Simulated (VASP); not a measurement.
All values below come from PBEsol GGA, VASP's PBE PAW potentials (set 64) (plane waves; VASP).

The input files of a VASP run:

### POSCAR
```
Ge(100) slab
1.0
  4.0088984919   0.0000000000   0.0000000000
  0.0000000000   4.0088984919   0.0000000000
  0.0000000000   0.0000000000  26.3692034143
Ge
8
Cartesian
  1.0022246230   2.0044492460   8.2238425764
  1.0022246230   0.0000000000   9.6412136292
  3.0066738689   0.0000000000  11.0585583127
  3.0066738689   2.0044492460  12.4759293654
  1.0022246230   2.0044492460  13.8932740489
  1.0022246230   0.0000000000  15.3106451016
  3.0066738689   0.0000000000  16.7279897851
  3.0066738689   2.0044492460  18.1453608379
```

### KPOINTS
```
Automatic mesh
0
Gamma
7 7 1
0 0 0
```

INCAR:
```
ALGO  =  Normal
DIPOL  =  0.5 0.5 0.5
EDIFF  =  1E-5
EDIFFG  =  -0.03
ENCUT  =  400
GGA  =  PS
IBRION  =  2
IDIPOL  =  3
ISIF  =  2
ISMEAR  =  1
LASPH  =  .TRUE.
LCHARG  =  .FALSE.
LDIPOL  =  .TRUE.
LMAXMIX  =  4
LREAL  =  .FALSE.
LWAVE  =  .TRUE.
NELM  =  100
NELMIN  =  4
NSW  =  50
PREC  =  Normal
SIGMA  =  0.1
SYSTEM  =  Ge(100) slab
```

POTCAR, in this order: Ge_d (PBE.64 set). Program: vasp_std.

Output of the run:

**OSZICAR**
```
...
DAV:   9    -0.362415591153E+02   -0.17037E-02   -0.53248E-02  2704   0.339E+00    0.244E-01
DAV:  10    -0.362418119173E+02   -0.25280E-03   -0.11496E-02  2677   0.320E+00    0.992E-02
DAV:  11    -0.362422343757E+02   -0.42246E-03   -0.55952E-03  2504   0.170E+00    0.465E-02
DAV:  12    -0.362426078893E+02   -0.37351E-03   -0.37187E-03  3176   0.433E-01    0.359E-02
DAV:  13    -0.362426466473E+02   -0.38758E-04   -0.16820E-04  2413   0.183E-01    0.142E-02
DAV:  14    -0.362427140332E+02   -0.67386E-04   -0.11991E-04  2349   0.131E-01    0.946E-03
DAV:  15    -0.362428578858E+02   -0.14385E-03   -0.53149E-05  1877   0.159E-01    0.717E-03
DAV:  16    -0.362429405292E+02   -0.82643E-04   -0.13903E-05  1618   0.587E-02    0.383E-03
DAV:  17    -0.362430047678E+02   -0.64239E-04   -0.12809E-05  1577   0.304E-02    0.199E-03
DAV:  18    -0.362430162985E+02   -0.11531E-04   -0.41817E-06  1576   0.203E-02    0.152E-03
DAV:  19    -0.362430356965E+02   -0.19398E-04   -0.18324E-06  1527   0.374E-02    0.102E-03
DAV:  20    -0.362430428258E+02   -0.71293E-05   -0.23835E-06  1540   0.223E-02
   1 F= -.36243043E+02 E0= -.36242340E+02  d E =-.362430E+02
       N       E                     dE             d eps       ncg     rms          rms(c)
DAV:   1    -0.362455473887E+02   -0.25117E-02   -0.15775E+00  2479   0.518E+00    0.988E-02
DAV:   2    -0.362480160848E+02   -0.24687E-02   -0.26291E-02  2706   0.121E+00    0.462E-02
DAV:   3    -0.362484893093E+02   -0.47322E-03   -0.56352E-03  2551   0.115E+00    0.332E-02
DAV:   4    -0.362485367524E+02   -0.47443E-04   -0.76521E-04  2544   0.493E-01    0.181E-02
DAV:   5    -0.362486109101E+02   -0.74158E-04   -0.73131E-04  2652   0.137E-01    0.111E-02
DAV:   6    -0.362486149891E+02   -0.40790E-05   -0.38457E-05  1703   0.590E-02
   2 F= -.36248615E+02 E0= -.36248350E+02  d E =-.557216E-02
       N       E                     dE             d eps       ncg     rms          rms(c)
DAV:   1    -0.362485880886E+02    0.22822E-04   -0.86403E-01  2484   0.381E+00    0.724E-02
DAV:   2    -0.362499641185E+02   -0.13760E-02   -0.14729E-02  2845   0.842E-01    0.317E-02
DAV:   3    -0.362501925149E+02   -0.22840E-03   -0.26724E-03  2515   0.728E-01    0.241E-02
DAV:   4    -0.362502086931E+02   -0.16178E-04   -0.30405E-04  2061   0.326E-01    0.139E-02
DAV:   5    -0.362502359503E+02   -0.27257E-04   -0.28004E-04  2392   0.991E-02    0.700E-03
DAV:   6    -0.362502409125E+02   -0.49622E-05   -0.49324E-05  1573   0.604E-02
   3 F= -.36250241E+02 E0= -.36249993E+02  d E =-.719809E-02
       N       E                     dE             d eps       ncg     rms          rms(c)
DAV:   1    -0.362502050182E+02    0.30932E-04   -0.57949E-02  2484   0.985E-01    0.189E-02
DAV:   2    -0.362503097124E+02   -0.10469E-03   -0.11062E-03  2989   0.182E-01    0.791E-03
DAV:   3    -0.362503167237E+02   -0.70112E-05   -0.84609E-05  1900   0.106E-01    0.577E-03
DAV:   4    -0.362503168040E+02   -0.80297E-07   -0.63798E-06  1168   0.781E-02
   4 F= -.36250317E+02 E0= -.36250036E+02  d E =-.727398E-02
       N       E                     dE             d eps       ncg     rms          rms(c)
DAV:   1    -0.362502984298E+02    0.18294E-04   -0.50232E-03  2476   0.293E-01    0.643E-03
DAV:   2    -0.362503064305E+02   -0.80007E-05   -0.87768E-05  2268   0.106E-01    0.280E-03
DAV:   3    -0.362503085636E+02   -0.21331E-05   -0.21798E-05  1466   0.620E-02    0.181E-03
DAV:   4    -0.362503091134E+02   -0.54980E-06   -0.53328E-06  1156   0.359E-02
   5 F= -.36250309E+02 E0= -.36250039E+02  d E =-.726629E-02
       N       E                     dE             d eps       ncg     rms          rms(c)
DAV:   1    -0.362506444421E+02   -0.33588E-03   -0.30819E-01  2490   0.247E+00    0.391E-02
DAV:   2    -0.362512180290E+02   -0.57359E-03   -0.58884E-03  2913   0.436E-01    0.186E-02
DAV:   3    -0.362512290196E+02   -0.10991E-04   -0.16392E-04  2492   0.162E-01    0.981E-03
DAV:   4    -0.362512306236E+02   -0.16040E-05   -0.26374E-05  1558   0.133E-01
   6 F= -.36251231E+02 E0= -.36250963E+02  d E =-.921510E-03
       N       E                     dE             d eps       ncg     rms          rms(c)
DAV:   1    -0.362513484539E+02   -0.11943E-03   -0.18015E-02  2509   0.602E-01    0.889E-03
DAV:   2    -0.362513899357E+02   -0.41482E-04   -0.42408E-04  2982   0.121E-01    0.561E-03
DAV:   3    -0.362513908482E+02   -0.91245E-06   -0.13826E-05  1447   0.603E-02    0.328E-03
DAV:   4    -0.362513911246E+02   -0.27640E-06   -0.28736E-06  1138   0.309E-02
   7 F= -.36251391E+02 E0= -.36251124E+02  d E =-.108201E-02
       N       E                     dE             d eps       ncg     rms          rms(c)
DAV:   1    -0.362515015661E+02   -0.11072E-03   -0.70037E-02  2503   0.118E+00    0.179E-02
DAV:   2    -0.362516325352E+02   -0.13097E-03   -0.13420E-03  2929   0.210E-01    0.911E-03
DAV:   3    -0.362516349601E+02   -0.24249E-05   -0.35801E-05  1809   0.806E-02    0.497E-03
DAV:   4    -0.362516354084E+02   -0.44830E-06   -0.62792E-06  1156   0.646E-02
   8 F= -.36251635E+02 E0= -.36251370E+02  d E =-.132629E-02
       N       E                     dE             d eps       ncg     rms          rms(c)
DAV:   1    -0.362513069568E+02    0.32800E-03   -0.27969E-01  2484   0.235E+00    0.363E-02
DAV:   2    -0.362518294138E+02   -0.52246E-03   -0.53623E-03  2926   0.414E-01    0.180E-02
DAV:   3    -0.362518388832E+02   -0.94694E-05   -0.14362E-04  2436   0.150E-01    0.981E-03
DAV:   4    -0.362518404318E+02   -0.15486E-05   -0.24144E-05  1553   0.117E-01
   9 F= -.36251840E+02 E0= -.36251582E+02  d E =-.153132E-02
       N       E                     dE             d eps       ncg     rms          rms(c)
DAV:   1    -0.362516366578E+02    0.20223E-03   -0.72572E-02  2475   0.120E+00    0.203E-02
DAV:   2    -0.362517785187E+02   -0.14186E-03   -0.14525E-03  2873   0.214E-01    0.832E-03
DAV:   3    -0.362517823065E+02   -0.37878E-05   -0.41952E-05  2029   0.646E-02    0.450E-03
DAV:   4    -0.362517829873E+02   -0.68075E-06   -0.53226E-06  1156   0.694E-02
  10 F= -.36251783E+02 E0= -.36251520E+02  d E =-.147387E-02
       N       E                     dE             d eps       ncg     rms          rms(c)
DAV:   1    -0.362517871667E+02   -0.48602E-05   -0.21964E-02  2475   0.656E-01    0.108E-02
DAV:   2    -0.362518275574E+02   -0.40391E-04   -0.41663E-04  2841   0.121E-01    0.493E-03
DAV:   3    -0.362518282985E+02   -0.74116E-06   -0.11195E-05  1156   0.508E-02    0.249E-03
DAV:   4    -0.362518283942E+02   -0.95657E-07   -0.24231E-06  1135   0.422E-02
  11 F= -.36251828E+02 E0= -.36251567E+02  d E =-.151928E-02
       N       E                     dE             d eps       ncg     rms          rms(c)
DAV:   1    -0.362519359827E+02   -0.10768E-03   -0.30774E-01  2459   0.260E+00    0.346E-02
DAV:   2    -0.362524575133E+02   -0.52153E-03   -0.53814E-03  2883   0.409E-01    0.162E-02
DAV:   3    -0.362524679700E+02   -0.10457E-04   -0.12626E-04  2980   0.851E-02    0.107E-02
DAV:   4    -0.362524696381E+02   -0.16682E-05   -0.10042E-05  1181   0.714E-02
  12 F= -.36252470E+02 E0= -.36252176E+02  d E =-.641244E-03
       N       E                     dE             d eps       ncg     rms          rms(c)
DAV:   1    -0.362489277111E+02    0.35403E-02   -0.27701E+00  2459   0.782E+00    0.105E-01
DAV:   2    -0.362536942139E+02   -0.47665E-02   -0.48969E-02  2886   0.126E+00    0.495E-02
DAV:   3    -0.362537748378E+02   -0.80624E-04   -0.11037E-03  2852   0.324E-01    0.312E-02
DAV:   4    -0.362537911475E+02   -0.16310E-04   -0.18498E-04  2413   0.264E-01    0.128E-02
DAV:   5    -0.362537954507E+02   -0.43032E-05   -0.60092E-05  1900   0.203E-01
  13 F= -.36253795E+02 E0= -.36253392E+02  d E =-.196706E-02
```

**OUTCAR**
```
------------------------ aborting loop because EDIFF is reached ----------------------------------------
  FORCE on cell =-STRESS in cart. coord.  units (eV):
  Direction    XX          YY          ZZ          XY          YZ          ZX
  --------------------------------------------------------------------------------------
  Total       -2.6901879     -1.1147880     -0.0764642      0.0000000      0.0000000      0.0000000
  in kB      -10.1705880     -4.2145939     -0.2890824      0.0000000      0.0000000      0.0000000
  external PRESSURE =      -4.8914214 kB  Pullay stress =       0.0000000 kB
  volume of cell :      423.79
      direct lattice vectors                 reciprocal lattice vectors
     4.008898492  0.000000000  0.000000000     0.249445079  0.000000000  0.000000000
     0.000000000  4.008898492  0.000000000     0.000000000  0.249445079  0.000000000
     0.000000000  0.000000000 26.369203414     0.000000000  0.000000000  0.037923027
 POSITION                                       TOTAL-FORCE (eV/Angst)
 -----------------------------------------------------------------------------------
      1.00222      2.00445      8.17735        -0.000000     -0.000000      0.014404
      1.00222      0.00000      9.63176         0.000000      0.000000     -0.000599
      3.00667      0.00000     11.05044         0.000000     -0.000000      0.002587
      3.00667      2.00445     12.47899         0.000000     -0.000000     -0.016051
      1.00222      2.00445     13.89021        -0.000000     -0.000000      0.016051
      1.00222      0.00000     15.31877        -0.000000      0.000000     -0.002587
      3.00667      0.00000     16.73744         0.000000     -0.000000      0.000599
      3.00667      2.00445     18.19186         0.000000     -0.000000     -0.014404
 -----------------------------------------------------------------------------------
    total drift:                               -0.000000     -0.000000     -0.000000
  FREE ENERGIE OF THE ION-ELECTRON SYSTEM (eV)
  ---------------------------------------------------
  free  energy   TOTEN  =       -36.2537954507 eV

  energy  without entropy=      -36.2525836853  energy(sigma->0) =      -36.25339153

 reached required accuracy - stopping structural energy minimisation
```
(Selected blocks of OUTCAR.)

### CONTCAR
```
Ge(100) slab
   1.00000000000000
     4.0088984919000001    0.0000000000000000    0.0000000000000000
     0.0000000000000000    4.0088984919000001    0.0000000000000000
     0.0000000000000000    0.0000000000000000   26.3692034142999994
  Ge
     8
Direct
     0.2500000000000000    0.5000000000000000    0.3101097899814027
     0.2500000000000000    0.0000000000000000    0.3652656464260552
     0.7500000000000000    0.0000000000000000    0.4190659819479950
     0.7500000000000000    0.5000000000000000    0.4732410103113243
     0.2500000000000000    0.5000000000000000    0.5267589896886757
     0.2500000000000000    0.0000000000000000    0.5809340180520050
     0.7500000000000000    0.0000000000000000    0.6347343535739448
     0.7500000000000000    0.5000000000000000    0.6898902100185975
```

The cell is a thin slab with vacuum, built from Ge (diamond): (100) face. Its 1×1 surface cell keeps the face unreconstructed: the real Ge(100) surface lowers its energy by forming dimers, which need a larger surface cell.
